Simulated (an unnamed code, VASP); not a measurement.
# SnO in two plane-wave programs, part 3 of 3

One calculation is typed for both programs; each brings its own data sets and cutoff. How far apart do they land? The cell is generated by rule, not measured, and may not be a known phase. The cell is taken from a series of runs on this material, whose earlier steps may have relaxed or scaled it; both programs get it as it stands.

VASP 6.6.1 and the unnamed code.

So far: Starting point; the unnamed code: zone-centre phonons, LDA; VASP: zone-centre phonons, LDA.

### 3. VASP: zone-centre phonons, LDA (continued)

Level of this step: LDA; plane waves and PAW (Sn_d, O); invented cell (VASP).

Numbers of over 12 decimals in the logs are rounded to 6 here.

OUTCAR, selected parts (step 3):

```text
ion  position               nearest neighbor table
   1  0.500  0.500  0.500-   3 2.71   4 2.71   4 2.71   3 2.71
   2  0.000  0.000  0.000-   3 2.03   4 2.03   3 2.03   4 2.03
   3  0.000  0.500  0.821-   2 2.03   2 2.03   1 2.71   1 2.71
   4  0.500  0.000  0.179-   2 2.03   2 2.03   1 2.71   1 2.71

  LATTYP: Found a simple tetragonal cell.
 ALAT       =     3.2544350452
 C/A-ratio  =     2.0728859121

 Subroutine GETGRP returns: Found  8 space group operations
 (whereof  8 operations were pure point group operations)

The static configuration has the point symmetry D_2d.

 Found    112 irreducible k-points:

   k-points           NKPTS =    112   k-points in BZ     NKDIM =    112   number of bands    NBANDS=     26

   dimension x,y,z NGX =    28 NGY =   28 NGZ =   54
   dimension x,y,z NGXF=    56 NGYF=   56 NGZF=  108

   ENCUT  =  600.0 eV  44.10 Ry    6.64 a.u.   6.50  6.50 13.47*2*pi/ulx,y,z

   NELECT =      40.0000    total number of electrons

 k-points in reciprocal lattice and weights: Automatic mesh
   0.00000000  0.00000000  0.00000000       0.001
   0.08333333  0.00000000  0.00000000       0.005
   0.16666667  0.00000000  0.00000000       0.005
   0.25000000  0.00000000  0.00000000       0.005
   0.33333333  0.00000000  0.00000000       0.005
   0.41666667  0.00000000  0.00000000       0.005
   0.50000000  0.00000000  0.00000000       0.002
   0.08333333  0.08333333  0.00000000       0.005
   0.16666667  0.08333333  0.00000000       0.009
[...]
0.50000000  0.41666667  0.50000000       0.005
   0.50000000  0.50000000  0.50000000       0.001

 average (electrostatic) potential at core
       1 -99.8488       2-100.7835       3 -70.6681       4 -70.6681

  Total        0.1406473      0.1406473      0.1608365      0.0000000      0.0000000      0.0000000
  in kB        3.1538400      3.1538400      3.6065591      0.0000000      0.0000000      0.0000000
  external PRESSURE =       3.3047463 kB  Pullay stress =       0.0000000 kB

  energy-cutoff  :      600.00
  volume of cell :       71.45
      direct lattice vectors                 reciprocal lattice vectors
     3.254435045  0.000000000  0.000000000     0.307272994  0.000000000  0.000000000
     0.000000000  3.254435045  0.000000000     0.000000000  0.307272994  0.000000000
     0.000000000  0.000000000  6.746072557     0.000000000  0.000000000  0.148234397

 POSITION                                       TOTAL-FORCE (eV/Angst)
 -----------------------------------------------------------------------------------
      1.62722      1.62722      3.37304        -0.000000      0.000000      0.000000
      0.00000      0.00000      0.00000         0.000000      0.000000      0.000000
      0.00000      1.62722      5.53570        -0.000000      0.000000     -0.079673
      1.62722      0.00000      1.21037        -0.000000      0.000000      0.079673
 -----------------------------------------------------------------------------------
    total drift:                                0.000000      0.000000      0.000000

 Eigenvectors and eigenvalues of the dynamical matrix
 ----------------------------------------------------

   1 f  =   15.192380 THz    95.456541 2PiTHz  506.763259 cm-1    62.830608 meV
             X         Y         Z           dx          dy          dz
      1.627218  1.627218  3.373036    -0.003010   -0.009854    0.000000
      0.000000  0.000000  0.000000    -0.101104   -0.330981    0.000000
      0.000000  1.627218  5.535703     0.009996    0.896625    0.000000
      1.627218  0.000000  1.210370     0.273890    0.032722   -0.000000

   2 f  =   15.192380 THz    95.456541 2PiTHz  506.763259 cm-1    62.830608 meV
             X         Y         Z           dx          dy          dz
      1.627218  1.627218  3.373036    -0.009854    0.003010    0.000000
      0.000000  0.000000  0.000000    -0.330981    0.101104    0.000000
      0.000000  1.627218  5.535703     0.032722   -0.273890   -0.000000
      1.627218  0.000000  1.210370     0.896625   -0.009996   -0.000000

   3 f  =   12.234527 THz    76.871798 2PiTHz  408.099878 cm-1    50.597913 meV
             X         Y         Z           dx          dy          dz
      1.627218  1.627218  3.373036    -0.000000    0.000000    0.079190
      0.000000  0.000000  0.000000    -0.000000    0.000000   -0.520571
      0.000000  1.627218  5.535703     0.000000   -0.000000    0.601138
      1.627218  0.000000  1.210370     0.000000    0.000000    0.601138

   4 f  =    9.600411 THz    60.321163 2PiTHz  320.235250 cm-1    39.704093 meV
             X         Y         Z           dx          dy          dz
      1.627218  1.627218  3.373036    -0.000000    0.000000    0.000000
      0.000000  0.000000  0.000000    -0.000000    0.000000   -0.000000
      0.000000  1.627218  5.535703     0.000000   -0.000000    0.707107
      1.627218  0.000000  1.210370     0.000000    0.000000   -0.707107

   5 f  =    2.439177 THz    15.325799 2PiTHz   81.362174 cm-1    10.087619 meV
             X         Y         Z           dx          dy          dz
      1.627218  1.627218  3.373036     0.000000   -0.000000    0.743633
      0.000000  0.000000  0.000000    -0.000000    0.000000   -0.537104
      0.000000  1.627218  5.535703     0.000000    0.000000   -0.281540
      1.627218  0.000000  1.210370    -0.000000   -0.000000   -0.281540

   6 f  =    1.723230 THz    10.827371 2PiTHz   57.480755 cm-1     7.126702 meV
             X         Y         Z           dx          dy          dz
      1.627218  1.627218  3.373036     0.539398   -0.004685    0.000000
      0.000000  0.000000  0.000000    -0.624524    0.005424    0.000000
      0.000000  1.627218  5.535703     0.509699    0.002112    0.000000
      1.627218  0.000000  1.210370    -0.243211   -0.004427    0.000000

   7 f  =    1.723230 THz    10.827371 2PiTHz   57.480755 cm-1     7.126702 meV
             X         Y         Z           dx          dy          dz
      1.627218  1.627218  3.373036     0.004685    0.539398    0.000000
      0.000000  0.000000  0.000000    -0.005424   -0.624524    0.000000
      0.000000  1.627218  5.535703     0.004427   -0.243211   -0.000000
      1.627218  0.000000  1.210370    -0.002112    0.509699    0.000000

   8 f  =    0.047271 THz     0.297011 2PiTHz    1.576783 cm-1     0.195496 meV
             X         Y         Z           dx          dy          dz
      1.627218  1.627218  3.373036     0.310886    0.555690   -0.000000
      0.000000  0.000000  0.000000     0.330640    0.590999   -0.000000
      0.000000  1.627218  5.535703     0.133668    0.215550   -0.000000
      1.627218  0.000000  1.210370     0.120592    0.238923   -0.000000

   9 f  =    0.047271 THz     0.297011 2PiTHz    1.576783 cm-1     0.195496 meV
             X         Y         Z           dx          dy          dz
      1.627218  1.627218  3.373036     0.555690   -0.310886   -0.000000
      0.000000  0.000000  0.000000     0.590999   -0.330640   -0.000000
      0.000000  1.627218  5.535703     0.238923   -0.120592   -0.000000
      1.627218  0.000000  1.210370     0.215550   -0.133668   -0.000000

  10 f/i=    0.000318 THz     0.001998 2PiTHz    0.010605 cm-1     0.001315 meV
             X         Y         Z           dx          dy          dz
      1.627218  1.627218  3.373036    -0.000000    0.000000   -0.663882
      0.000000  0.000000  0.000000    -0.000000    0.000000   -0.663720
      0.000000  1.627218  5.535703    -0.000000    0.000000   -0.243655
      1.627218  0.000000  1.210370    -0.000000    0.000000   -0.243655

  11 f/i=    1.182937 THz     7.432611 2PiTHz   39.458524 cm-1     4.892231 meV
             X         Y         Z           dx          dy          dz
      1.627218  1.627218  3.373036    -0.517965   -0.187594    0.000000
      0.000000  0.000000  0.000000     0.167052    0.060502   -0.000000
      0.000000  1.627218  5.535703     0.766199    0.010145   -0.000000
      1.627218  0.000000  1.210370     0.028011    0.277498   -0.000000

  12 f/i=    1.182937 THz     7.432611 2PiTHz   39.458524 cm-1     4.892231 meV
             X         Y         Z           dx          dy          dz
      1.627218  1.627218  3.373036    -0.187594    0.517965    0.000000
      0.000000  0.000000  0.000000     0.060502   -0.167052    0.000000
      0.000000  1.627218  5.535703     0.277498   -0.028011    0.000000
      1.627218  0.000000  1.210370     0.010145   -0.766199    0.000000

 ELASTIC MODULI CONTR FROM IONIC RELAXATION (kBar)
 Direction    XX          YY          ZZ          XY          YZ          ZX
 --------------------------------------------------------------------------------
 XX        -847.6509    209.0885   -411.8532      0.0000      0.0000      0.0000
 YY         209.0885   -847.6509   -411.8532      0.0000      0.0000     -0.0000
 ZZ        -411.8532   -411.8532   -531.2654      0.0000      0.0000     -0.0000
 XY           0.0000      0.0000      0.0000      0.0000      0.0000      0.0000
 YZ           0.0000      0.0000      0.0000      0.0000   -342.7014      0.0000
 ZX           0.0000     -0.0000     -0.0000      0.0000      0.0000   -395.6030
 --------------------------------------------------------------------------------
```

Energies printed during the response cycles are not total energies of the cell.

### 4. Differences

Known differences besides the PAW data sets themselves: the two LDA forms differ slightly; the cutoff is 420 eV in the unnamed code and 600 eV in VASP; the unnamed code makes its cores anew for this functional, VASP keeps those of its LDA data sets. Total energies have different zeros and are not compared.

The two programs side by side:

```csv
quantity,unnamed code,VASP,difference
mode 1 to 2 (cm⁻¹),-31.6,-39.5,+7.8
mode 6 to 7 (cm⁻¹),64.6,57.5,+12.39 %
mode 8 (cm⁻¹),78.1,81.4,-4.02 %
mode 9 (cm⁻¹),317.2,320.2,-0.94 %
mode 10 (cm⁻¹),405.7,408.1,-0.58 %
mode 11 to 12 (cm⁻¹),500.0,506.8,-1.33 %
```

### 5. What came out

| Property | Result |
| --- | --- |
| difference in mode 1 to 2 (zone-centre phonons, LDA) | 7.8 cm⁻¹ |
| difference in mode 6 to 7 (zone-centre phonons, LDA) | +12.4 % |

What this shows: The difference in mode 1 to 2 is 7.8 cm⁻¹ (zone-centre phonons, LDA). Among the rows given in per cent, the largest difference of the zone-centre phonons, LDA pair is in mode 6 to 7, +12.4 %. No further run was made for the zone-centre phonons, LDA pair, so its cause stays open. Differences of this kind measure data sets and numerical settings, not the functional's error against experiment.

[Lines on the potential files, build, host, timing and source positions are cut from VASP's logs without a mark.]

[Logs are printed without paths, hosts, clocks, repeated set-up lines and the standing remarks that a program may print on its own settings, such as how far it seeks lower states.]

[Hosts, paths, dates, database ids (printed as entryN), source tags and the programs' standing remarks are cut or masked in the printed files.]
